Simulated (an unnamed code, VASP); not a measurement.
# Hf4C (C/Hf(0001)) in two plane-wave programs, part 2 of 2

Aim: how closely do two programs agree when they are given the same cell, functional and k mesh? The cell is taken from a series of runs on this material, whose earlier steps may have relaxed, scaled, displaced or heated it; both programs get it as it stands.

VASP 6.6.1 and the unnamed code.

So far: The starting structure; the unnamed code: relaxation, PBE; VASP: single point, PBE.

**3. VASP: single point, PBE (continued)**

Level of this step: PBE; plane waves and PAW (Hf_pv, C) (VASP).

Numbers of over 12 decimals in the logs are rounded to 6 here.

From OUTCAR (step 3):

```text
ion  position               nearest neighbor table
   1  0.667  0.667  0.329-   2 3.13   2 3.13   2 3.13
   2  0.000  1.000  0.421-   1 3.13   1 3.13   1 3.13   3 3.22   3 3.22   3 3.22
   3  0.667  0.667  0.518-   4 3.01   4 3.01   4 3.01   2 3.22   2 3.22   2 3.22
   4  0.000  1.000  0.605-   5 2.59   5 2.59   5 2.59   3 3.01   3 3.01   3 3.01
   5  0.333  0.333  0.671-   4 2.59   4 2.59   4 2.59

  LATTYP: Found a hexagonal cell.
 ALAT       =     3.2000000000
 C/A-ratio  =     8.5495790580

 Subroutine GETGRP returns: Found  6 space group operations
 (whereof  6 operations were pure point group operations)

The static configuration has the point symmetry C_3v.

 Found     19 irreducible k-points:

   k-points           NKPTS =     19   k-points in BZ     NKDIM =     19   number of bands    NBANDS=     28

   dimension x,y,z NGX =    24 NGY =   24 NGZ =  210
   dimension x,y,z NGXF=    48 NGYF=   48 NGZF=  420

   ENCUT  =  520.0 eV  38.22 Ry    6.18 a.u.   5.95  5.95 50.87*2*pi/ulx,y,z

   NELECT =      44.0000    total number of electrons

 k-points in reciprocal lattice and weights: Automatic mesh
   0.00000000  0.00000000  0.00000000       0.007
   0.08333333  0.00000000  0.00000000       0.042
   0.16666667  0.00000000  0.00000000       0.042
   0.25000000  0.00000000  0.00000000       0.042
   0.33333333 -0.00000000  0.00000000       0.042
   0.41666667  0.00000000  0.00000000       0.042
   0.50000000  0.00000000  0.00000000       0.021
   0.16666667  0.08333333  0.00000000       0.042
   0.25000000  0.08333333  0.00000000       0.083
[...]
-0.41666667  0.25000000  0.00000000       0.083
  -0.33333333  0.33333333  0.00000000       0.014

 dipolmoment           0.000000      0.000000      0.122227 electrons x Angstroem

 average (electrostatic) potential at core
       1 -44.0893       2 -43.7070       3 -43.4648       4 -43.5939       5 -56.9934

 E-fermi :  -1.3974

 k-point     1 :       0.0000    0.0000    0.0000
  band No.  band energies     occupation
    ...
     14      -8.1408      2.00000
     15      -6.9987      2.00000
     16      -5.7111      2.00000
     17      -5.0284      2.00000
     18      -1.5234      1.55780
     19      -1.2654      0.42142
     20      -1.0784      0.07905
     21      -0.8496      0.00832
     22      -0.8496      0.00832
     23      -0.6072      0.00074
    ...

 k-point     2 :       0.0833    0.0000    0.0000
  band No.  band energies     occupation
    ...
     15      -6.8145      2.00000
     16      -5.5198      2.00000
     17      -4.8320      2.00000
     18      -1.6156      1.79713
     19      -1.5749      1.71011
     20      -1.2459      0.36026
     21      -0.9115      0.01539
     22      -0.7823      0.00425
     23      -0.6209      0.00085
     24      -0.4632      0.00018
    ...

 k-point     3 :       0.1667    0.0000    0.0000
  band No.  band energies     occupation
    ...
     17      -4.2968      2.00000
     18      -2.1687      1.99911
     19      -1.9346      1.99075
     20      -1.6272      1.81734
     21      -1.3069      0.57589
     22      -1.0537      0.06229
     23      -0.6863      0.00163
     24      -0.6539      0.00118
     25      -0.5271      0.00033
     26      -0.1270      0.00001
    ...

  Total       -3.0201555     -3.0201555     -5.2646511      0.0000000      0.0000000      0.0000000
  in kB      -19.9441068    -19.9441068    -34.7660123      0.0000000      0.0000000      0.0000000
  external PRESSURE =     -24.8847419 kB  Pullay stress =       0.0000000 kB

  energy-cutoff  :      520.00
  volume of cell :      242.62
      direct lattice vectors                 reciprocal lattice vectors
     3.200000000  0.000000000  0.000000000     0.312500000 -0.180421959  0.000000000
     1.600000000  2.771281292  0.000000000     0.000000000  0.360843918  0.000000000
     0.000000000  0.000000000 27.358652986     0.000000000  0.000000000  0.036551507

 POSITION                                       TOTAL-FORCE (eV/Angst)
 -----------------------------------------------------------------------------------
      3.20000      1.84752      9.00000        -0.000000      0.000000      0.714200
      1.60000      2.77128     11.53120         0.000000      0.000000     -0.671256
      3.20000      1.84752     14.17081        -0.000000     -0.000000     -0.761690
      1.60000      2.77128     16.55022         0.000000     -0.000000      3.503858
      1.60000      0.92376     18.35865         0.000000     -0.000000     -2.785112
 -----------------------------------------------------------------------------------
    total drift:                                0.000000      0.000612     -0.000746

  FREE ENERGIE OF THE ION-ELECTRON SYSTEM (eV)
  ---------------------------------------------------
  free  energy   TOTEN  =       -43.4662735059 eV

  energy  without entropy=      -43.2535078359  energy(sigma->0) =      -43.35989067

 vacuum level on the upper side and lower side of the slab         5.463         2.968

 total charge
# of ion       s       p       d       tot
------------------------------------------
    1        0.408   6.263   1.484   8.156
    2        0.388   6.378   1.513   8.279
    3        0.395   6.407   1.567   8.368
    4        0.374   6.382   1.529   8.285
    5        1.002   1.040   0.000   2.043
--------------------------------------------------
tot          2.567  26.471   6.093  35.130

[... 3 further parts left out ...]
```

**4. Comparison**

Known differences besides the potentials themselves: the data sets differ in valence electrons: 108 a cell in the unnamed code, 44 in VASP; the data sets hold 108 valence electrons in the unnamed code (default PAW (the set named soft_2) files) and 44 in VASP; the cutoff is 420 eV in the unnamed code and 520 eV in VASP. Total energies have different zeros and are not compared.

Forces (eV/Å; atoms numbered as in POSCAR):

```csv
atom,"unnamed code x, y, z","VASP x, y, z"
Hf1,"0.000, 0.000, 0.676","0.000, 0.000, 0.714"
Hf2,"0.000, 0.000, -0.650","0.000, 0.000, -0.671"
Hf3,"0.000, 0.000, -0.780","0.000, 0.000, -0.762"
Hf4,"0.000, 0.000, 3.534","0.000, 0.000, 3.504"
C5,"0.000, 0.000, -2.780","0.000, 0.000, -2.785"
```

The forces differ by 15 meV/Å r.m.s., which is 1.2 % of the r.m.s. force of 1.20 eV/Å (both taken over all components).

**5. Other set-ups**

Further runs change the set-up of one program: the unnamed code's method, potentials or start, or VASP's data sets, cutoff or form of LDA. The table gives the unnamed code less VASP for each quantity, since a change that brings one quantity closer may part another.

```csv
run,r.m.s. force difference (meV/Å)
as above,15
VASP with the data sets Hf_sv and C,25
```

**6. Summary of results**

```json
{
  "r.m.s. force difference (single point, PBE)": "1.2 % of the r.m.s. force"
}
```

In words: The r.m.s. force difference is 1.2 % of the r.m.s. force (single point, PBE), within the 3 % picked in this series as the mark of a large difference. Single point, PBE, VASP with the data sets Hf_sv and C: r.m.s. force difference goes from 15 to 25 meV/Å. 1 further run of this series is not shown here. Such differences can come from data sets, numerical settings and the points named under the comparisons, not from the functional's error against experiment.

[Lines on the potential files, build, host, timing and source positions are cut from VASP's logs without a mark.]

[Logs are printed without paths, hosts, clocks, repeated set-up lines and the standing remarks that a program may print on its own settings, such as how far it seeks lower states.]

[Hosts, paths, dates, database ids (printed as entryN), source tags and the programs' standing remarks are cut or masked in the printed files.]
